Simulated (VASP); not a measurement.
Output of a VASP run:

OSZICAR:
```
       N       E                     dE             d eps       ncg     rms          rms(c)
DAV:   1     0.103415534755E+03    0.10342E+03   -0.84858E+03  2510   0.115E+03
DAV:   2    -0.137089361608E+01   -0.10479E+03   -0.10015E+03  2795   0.280E+02
DAV:   3    -0.584216178324E+01   -0.44713E+01   -0.44593E+01  2855   0.604E+01
DAV:   4    -0.586555135533E+01   -0.23390E-01   -0.23387E-01  2780   0.437E+00
DAV:   5    -0.586570221344E+01   -0.15086E-03   -0.15084E-03  2855   0.316E-01    0.585E+00
DAV:   6    -0.549727732958E+01    0.36842E+00   -0.69890E-01  3205   0.106E+01    0.462E+00
DAV:   7    -0.547673326537E+01    0.20544E-01   -0.15968E-01  2710   0.302E+00    0.204E+00
DAV:   8    -0.547753172655E+01   -0.79846E-03   -0.14147E-02  2600   0.174E+00    0.239E-01
DAV:   9    -0.547768626082E+01   -0.15453E-03   -0.19988E-03  2930   0.650E-01    0.488E-02
DAV:  10    -0.547776013510E+01   -0.73874E-04   -0.22598E-04  2635   0.215E-01    0.464E-02
DAV:  11    -0.547780987647E+01   -0.49741E-04   -0.89127E-05  2575   0.743E-02    0.154E-02
DAV:  12    -0.547780851641E+01    0.13601E-05   -0.73941E-06  2904   0.388E-02    0.480E-03
DAV:  13    -0.547780926916E+01   -0.75275E-06   -0.24212E-06  2545   0.112E-02    0.324E-03
DAV:  14    -0.547780926716E+01    0.20045E-08   -0.88191E-08  2150   0.237E-03
   1 F= -.54778093E+01 E0= -.54778093E+01  d E =-.631609E-12
```

File OUTCAR:
```
------------------------ aborting loop because EDIFF is reached ----------------------------------------
  FORCE on cell =-STRESS in cart. coord.  units (eV):
  Direction    XX          YY          ZZ          XY          YZ          ZX
  --------------------------------------------------------------------------------------
  Total        0.1360178      0.2060394      0.2060394      0.0000000     -0.5252854      0.0000000
  in kB        3.6729445      5.5637665      5.5637665      0.0000000    -14.1844982      0.0000000
  external PRESSURE =       4.9334925 kB  Pullay stress =       0.0000000 kB
  volume of cell :       59.33
      direct lattice vectors                 reciprocal lattice vectors
     0.000000000  3.095665079  3.095665079    -0.161516181  0.161516181  0.161516181
     3.095665079  0.000000000  3.095665079     0.161516181 -0.161516181  0.161516181
     3.095665079  3.095665079  0.000000000     0.161516181  0.161516181 -0.161516181
 POSITION                                       TOTAL-FORCE (eV/Angst)
 -----------------------------------------------------------------------------------
      0.00000      0.00000      0.00000         0.420245      0.000000      0.000000
      1.64783      1.54783      1.54783        -0.420245      0.000000      0.000000
 -----------------------------------------------------------------------------------
    total drift:                               -0.000023     -0.000001     -0.000001
  FREE ENERGIE OF THE ION-ELECTRON SYSTEM (eV)
  ---------------------------------------------------
  free  energy   TOTEN  =        -5.4778092672 eV

  energy  without entropy=       -5.4778092672  energy(sigma->0) =       -5.47780927
```
(Selected blocks of OUTCAR.)

**POSCAR**
```
CdSe
1
    0.0000000000     3.0956650791     3.0956650791
    3.0956650791     0.0000000000     3.0956650791
    3.0956650791     3.0956650791     0.0000000000
Cd Se
1 1
Direct
  1.0000000000   0.0000000000   1.0000000000
  0.2338483819   0.2661516181   0.2661516181
```

Problem. Write an INCAR and KPOINTS that could have produced this output.

Solution. One answer among several that fit: the input of the run itself, PBE GGA, plane waves, VASP's PBE PAW potentials (set 64).

**KPOINTS**
```
Automatic mesh
0
G
  8 8 8
```

**INCAR**
```
! general
SYSTEM   =  CdSe
PREC     =  Accurate
ENCUT    =  480   ! plane-wave cut-off (eV)
LREAL    =  .FALSE.   ! projection in real space or not
LASPH    =  .TRUE.

! electronic loop
EDIFF    =  1E-7   ! SCF stop (eV)
NELM     =  100   ! most electronic steps
ALGO     =  Normal
LMAXMIX  =  4

! smearing
ISMEAR   =  0   ! Gaussian
SIGMA    =  0.05   ! width (eV)

! functional
GGA      =  PE   ! PBE

! ions
ISIF     =  2   ! forces and stress, cell fixed

! output
LWAVE    =  .FALSE.
LCHARG   =  .FALSE.
```

POTCAR, in this order: Cd Se (PBE.64 set). Program: vasp_std.

The compound is CdSe in the zinc blende structure, whereas wurtzite is the usual form. This cell was strained or had an atom moved on purpose.
